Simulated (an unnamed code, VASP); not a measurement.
# Mo2CO2 in two plane-wave programs, part 2 of 2

Wanted: the spread between two codes on one cell, functional and k mesh. The cell is taken from a series of runs on this material, whose earlier steps may have relaxed, scaled, displaced or heated it; both programs get it as it stands.

VASP 6.6.1 and the unnamed code.

So far: Set-up; the unnamed code: zone-centre phonons, LDA; VASP: zone-centre phonons, LDA.

## (3) VASP: zone-centre phonons, LDA (continued)

Level of this step: LDA, no spin polarisation; plane waves and PAW (C, Mo_sv, O) (VASP).

Numbers of over 12 decimals in the logs are rounded to 6 here.

Parts of OUTCAR (step 3):

```text
ion  position               nearest neighbor table
   1  0.000  0.000  0.307-   3 2.08   3 2.08   3 2.08   2 2.08   2 2.08   2 2.08
   2  0.333  0.667  0.341-   4 2.07   4 2.07   4 2.07   1 2.08   1 2.08   1 2.08   3 2.83   3 2.83
                             3 2.83
   3  0.667  0.333  0.273-   5 2.07   5 2.07   5 2.07   1 2.08   1 2.08   1 2.08   2 2.83   2 2.83
                             2 2.83
   4  0.667  0.333  0.374-   2 2.07   2 2.07   2 2.07
   5  0.333  0.667  0.239-   3 2.07   3 2.07   3 2.07

  LATTYP: Found a hexagonal cell.
 ALAT       =     3.0473603928
 C/A-ratio  =    10.6977829327

 Subroutine GETGRP returns: Found 12 space group operations
 (whereof  6 operations were pure point group operations)

The static configuration has the point symmetry C_3v.
 The point group associated with its full space group is D_3d.

 Found     37 irreducible k-points:

   k-points           NKPTS =     37   k-points in BZ     NKDIM =     37   number of bands    NBANDS=     28

   dimension x,y,z NGX =    24 NGY =   24 NGZ =  270
   dimension x,y,z NGXF=    48 NGYF=   48 NGZF=  540

   ENCUT  =  600.0 eV  44.10 Ry    6.64 a.u.   6.09  6.09 65.11*2*pi/ulx,y,z

   NELECT =      44.0000    total number of electrons

 k-points in reciprocal lattice and weights: Automatic mesh
   0.00000000  0.00000000  0.00000000       0.003
   0.05555556  0.00000000  0.00000000       0.019
   0.11111111  0.00000000  0.00000000       0.019
   0.16666667  0.00000000  0.00000000       0.019
   0.22222222 -0.00000000  0.00000000       0.019
   0.27777778  0.00000000  0.00000000       0.019
   0.33333333  0.00000000  0.00000000       0.019
   0.38888889 -0.00000000  0.00000000       0.019
   0.44444444 -0.00000000  0.00000000       0.019
[...]
0.33333333  0.27777778  0.00000000       0.037
   0.33333333  0.33333333  0.00000000       0.006

 average (electrostatic) potential at core
       1 -62.8823       2 -86.3965       3 -86.3965       4 -80.2066       5 -80.2066

[...]
POSITION                                       TOTAL-FORCE (eV/Angst)
 -----------------------------------------------------------------------------------
      0.00000      0.00000     10.00000         0.000000      0.000000      0.000000
     -0.00000      1.75939     11.10832        -0.000000      0.000000      0.049072
      1.52368      0.87970      8.89168        -0.000000      0.000000     -0.049072
      1.52368      0.87970     12.19940         0.000000      0.000000      0.043222
     -0.00000      1.75939      7.80060        -0.000000      0.000000     -0.043222
 -----------------------------------------------------------------------------------
    total drift:                                0.000000      0.000000     -0.000008

 Eigenvectors and eigenvalues of the dynamical matrix
 ----------------------------------------------------

   1 f  =   23.244445 THz   146.049155 2PiTHz  775.351226 cm-1    96.131257 meV
             X         Y         Z           dx          dy          dz
      0.000000  0.000000 10.000000     0.974020   -0.000003    0.000000
     -0.000000  1.759394 11.108319    -0.142224    0.000000   -0.000000
      1.523680  0.879697  8.891681    -0.142224    0.000000    0.000000
      1.523680  0.879697 12.199402    -0.073584    0.000000    0.000000
     -0.000000  1.759394  7.800598    -0.073584    0.000000    0.000000

   2 f  =   23.244445 THz   146.049155 2PiTHz  775.351226 cm-1    96.131257 meV
             X         Y         Z           dx          dy          dz
      0.000000  0.000000 10.000000    -0.000003   -0.974020   -0.000000
     -0.000000  1.759394 11.108319     0.000000    0.142224   -0.000000
      1.523680  0.879697  8.891681     0.000000    0.142224   -0.000000
      1.523680  0.879697 12.199402     0.000000    0.073584   -0.000000
     -0.000000  1.759394  7.800598     0.000000    0.073584   -0.000000

   3 f  =   19.790797 THz   124.349244 2PiTHz  660.149926 cm-1    81.848123 meV
             X         Y         Z           dx          dy          dz
      0.000000  0.000000 10.000000     0.000000    0.000000   -0.946750
     -0.000000  1.759394 11.108319    -0.000000   -0.000000    0.080599
      1.523680  0.879697  8.891681    -0.000000   -0.000000    0.080599
      1.523680  0.879697 12.199402    -0.000000   -0.000000    0.212923
     -0.000000  1.759394  7.800598     0.000000    0.000000    0.212923

   4 f  =   16.722813 THz   105.072531 2PiTHz  557.812989 cm-1    69.159965 meV
             X         Y         Z           dx          dy          dz
      0.000000  0.000000 10.000000    -0.000000   -0.000000   -0.000000
     -0.000000  1.759394 11.108319     0.000000    0.000000   -0.262743
      1.523680  0.879697  8.891681     0.000000    0.000000    0.262743
      1.523680  0.879697 12.199402     0.000000   -0.000000    0.656480
     -0.000000  1.759394  7.800598    -0.000000    0.000000   -0.656480

   5 f  =   16.306555 THz   102.457109 2PiTHz  543.928136 cm-1    67.438464 meV
             X         Y         Z           dx          dy          dz
      0.000000  0.000000 10.000000    -0.000000   -0.000000    0.229577
     -0.000000  1.759394 11.108319     0.000000    0.000000   -0.294673
      1.523680  0.879697  8.891681     0.000000    0.000000   -0.294673
      1.523680  0.879697 12.199402     0.000000   -0.000000    0.621945
     -0.000000  1.759394  7.800598    -0.000000   -0.000000    0.621945

   6 f  =   11.503311 THz    72.277437 2PiTHz  383.709166 cm-1    47.573852 meV
             X         Y         Z           dx          dy          dz
      0.000000  0.000000 10.000000    -0.000000   -0.000000    0.000000
     -0.000000  1.759394 11.108319     0.162989   -0.000000   -0.000000
      1.523680  0.879697  8.891681    -0.162989    0.000000    0.000000
      1.523680  0.879697 12.199402    -0.688066    0.000002    0.000000
     -0.000000  1.759394  7.800598     0.688066   -0.000002    0.000000

   7 f  =   11.503311 THz    72.277437 2PiTHz  383.709166 cm-1    47.573852 meV
             X         Y         Z           dx          dy          dz
      0.000000  0.000000 10.000000    -0.000000   -0.000000    0.000000
     -0.000000  1.759394 11.108319     0.000000    0.162989    0.000000
      1.523680  0.879697  8.891681    -0.000000   -0.162989   -0.000000
      1.523680  0.879697 12.199402    -0.000002   -0.688066    0.000000
     -0.000000  1.759394  7.800598     0.000002    0.688066    0.000000

   8 f  =   10.247540 THz    64.387193 2PiTHz  341.821144 cm-1    42.380401 meV
             X         Y         Z           dx          dy          dz
      0.000000  0.000000 10.000000    -0.019594    0.000000   -0.000000
     -0.000000  1.759394 11.108319     0.270782   -0.000002    0.000000
      1.523680  0.879697  8.891681     0.270782   -0.000002    0.000000
      1.523680  0.879697 12.199402    -0.653058    0.000006    0.000000
     -0.000000  1.759394  7.800598    -0.653058    0.000006   -0.000000

   9 f  =   10.247540 THz    64.387193 2PiTHz  341.821144 cm-1    42.380401 meV
             X         Y         Z           dx          dy          dz
      0.000000  0.000000 10.000000    -0.000000   -0.019594   -0.000000
     -0.000000  1.759394 11.108319     0.000002    0.270782    0.000000
      1.523680  0.879697  8.891681     0.000002    0.270782   -0.000000
      1.523680  0.879697 12.199402    -0.000006   -0.653058   -0.000000
     -0.000000  1.759394  7.800598    -0.000006   -0.653058   -0.000000

  10 f  =    8.302209 THz    52.164315 2PiTHz  276.931869 cm-1    34.335160 meV
             X         Y         Z           dx          dy          dz
      0.000000  0.000000 10.000000     0.000000   -0.000000    0.000000
     -0.000000  1.759394 11.108319    -0.000000    0.000000   -0.656480
      1.523680  0.879697  8.891681     0.000000   -0.000000    0.656480
      1.523680  0.879697 12.199402    -0.000000   -0.000000   -0.262743
     -0.000000  1.759394  7.800598    -0.000000    0.000000    0.262743

  11 f  =    5.302729 THz    33.318030 2PiTHz  176.880003 cm-1    21.930316 meV
             X         Y         Z           dx          dy          dz
      0.000000  0.000000 10.000000    -0.000000    0.000000    0.000000
     -0.000000  1.759394 11.108319     0.688066    0.000001   -0.000000
      1.523680  0.879697  8.891681    -0.688066   -0.000001   -0.000000
      1.523680  0.879697 12.199402     0.162989    0.000000   -0.000000
     -0.000000  1.759394  7.800598    -0.162989   -0.000000    0.000000

  12 f  =    5.302729 THz    33.318030 2PiTHz  176.880003 cm-1    21.930316 meV
             X         Y         Z           dx          dy          dz
      0.000000  0.000000 10.000000    -0.000000    0.000000    0.000000
     -0.000000  1.759394 11.108319     0.000001   -0.688066    0.000000
      1.523680  0.879697  8.891681    -0.000001    0.688066    0.000000
      1.523680  0.879697 12.199402     0.000000   -0.162989    0.000000
     -0.000000  1.759394  7.800598    -0.000000    0.162989    0.000000

  13 f/i=    0.002088 THz     0.013119 2PiTHz    0.069648 cm-1     0.008635 meV
             X         Y         Z           dx          dy          dz
      0.000000  0.000000 10.000000    -0.000000   -0.000000   -0.225741
     -0.000000  1.759394 11.108319    -0.000000   -0.000000   -0.637708
      1.523680  0.879697  8.891681    -0.000000   -0.000000   -0.637708
      1.523680  0.879697 12.199402    -0.000000   -0.000000   -0.260477
     -0.000000  1.759394  7.800598    -0.000000   -0.000000   -0.260477

  14 f/i=    0.008240 THz     0.051772 2PiTHz    0.274850 cm-1     0.034077 meV
             X         Y         Z           dx          dy          dz
      0.000000  0.000000 10.000000    -0.224560    0.021752   -0.000000
     -0.000000  1.759394 11.108319    -0.634564    0.061468   -0.000000
      1.523680  0.879697  8.891681    -0.634564    0.061468   -0.000000
      1.523680  0.879697 12.199402    -0.259745    0.025161   -0.000000
     -0.000000  1.759394  7.800598    -0.259745    0.025161   -0.000000

  15 f/i=    0.008240 THz     0.051772 2PiTHz    0.274850 cm-1     0.034077 meV
             X         Y         Z           dx          dy          dz
      0.000000  0.000000 10.000000    -0.021752   -0.224560    0.000000
     -0.000000  1.759394 11.108319    -0.061468   -0.634564    0.000000
      1.523680  0.879697  8.891681    -0.061468   -0.634564    0.000000
      1.523680  0.879697 12.199402    -0.025161   -0.259745    0.000000
     -0.000000  1.759394  7.800598    -0.025161   -0.259745    0.000000

 ELASTIC MODULI CONTR FROM IONIC RELAXATION (kBar)
 Direction    XX          YY          ZZ          XY          YZ          ZX
 --------------------------------------------------------------------------------
 XX        -248.7694    -94.1881   -373.4352      0.0000    175.0198     -0.0000
 YY         -94.1881   -248.7694   -373.4352     -0.0000   -175.0198      0.0000
 ZZ        -373.4352   -373.4352   -854.6452     -0.0000     -0.0000      0.0000
 XY           0.0000     -0.0000     -0.0000    -77.2907     -0.0000    194.5157
 YZ         175.0198   -175.0198     -0.0000     -0.0000   -421.3060      0.0000
 ZX          -0.0000      0.0000      0.0000    194.5157      0.0000   -526.1296
 --------------------------------------------------------------------------------
```

## (4) Side by side

Known differences besides the potentials themselves: the unnamed code cuts the interaction across the vacuum, VASP repeats the sheet without a dipole correction; the cutoff is 420 eV in the unnamed code and 600 eV in VASP; VASP's log shows a relativistic correction to its local exchange, the unnamed code's none. Total energies have different zeros and are not compared.

Compared:

| quantity | unnamed code | VASP | difference |
| --- | --- | --- | --- |
| optical mode 1 to 2 (cm⁻¹) | 175.8 | 176.9 | -0.59 % |
| optical mode 3 (cm⁻¹) | 276.0 | 276.9 | -0.34 % |
| optical mode 4 to 5 (cm⁻¹) | 336.3 | 341.8 | -1.61 % |
| optical mode 6 to 7 (cm⁻¹) | 380.2 | 383.7 | -0.92 % |
| optical mode 8 (cm⁻¹) | 542.1 | 543.9 | -0.34 % |
| optical mode 9 (cm⁻¹) | 557.4 | 557.8 | -0.08 % |
| optical mode 10 (cm⁻¹) | 657.8 | 660.1 | -0.36 % |
| optical mode 11 to 12 (cm⁻¹) | 772.6 | 775.4 | -0.35 % |

Modes are paired by rising frequency, not by their patterns, so a pair may set unlike modes beside each other; they are those without the splitting of longitudinal modes. Where the cell holds vacuum, a pressure given here is an average over it and none of the material.

## (5) What came out

- r.m.s. difference of the optical zone-centre modes, each program's sorted by frequency (zone-centre phonons, LDA): 3.1 cm⁻¹
- difference in optical mode 4 to 5 (zone-centre phonons, LDA): -1.6 %

What this shows: The r.m.s. difference of the optical zone-centre modes, each program's sorted by frequency is 3.1 cm⁻¹ (zone-centre phonons, LDA). Among the rows given in per cent, the largest difference of the zone-centre phonons, LDA pair is in optical mode 4 to 5, -1.6 %. How closely two codes agree says nothing of how well the functional describes the real material.

Wall times of the underlying runs (DFPT phonons, LDA, Mo2CO2, 5 atoms, k-mesh 18×18×1), on shared hosts:

| program | cutoff | hardware | wall time |
| --- | --- | --- | --- |
| VASP | 600 eV | 2 MPI ranks of Intel Xeon 6975P-C (Granite Rapids) | not given |
| unnamed code | 420 eV | 8 threads of Arm Neoverse V2 | 2.2 min |

[Lines on the potential files, build, host, timing and source positions are cut from VASP's logs without a mark.]

[Logs are printed without paths, hosts, clocks, repeated set-up lines and the standing remarks that a program may print on its own settings, such as how far it seeks lower states.]

[Hosts, paths, dates, database ids (printed as entryN), source tags and the programs' standing remarks are cut or masked in the printed files.]

[VASP runs that did not converge can be left out without a line of their own.]
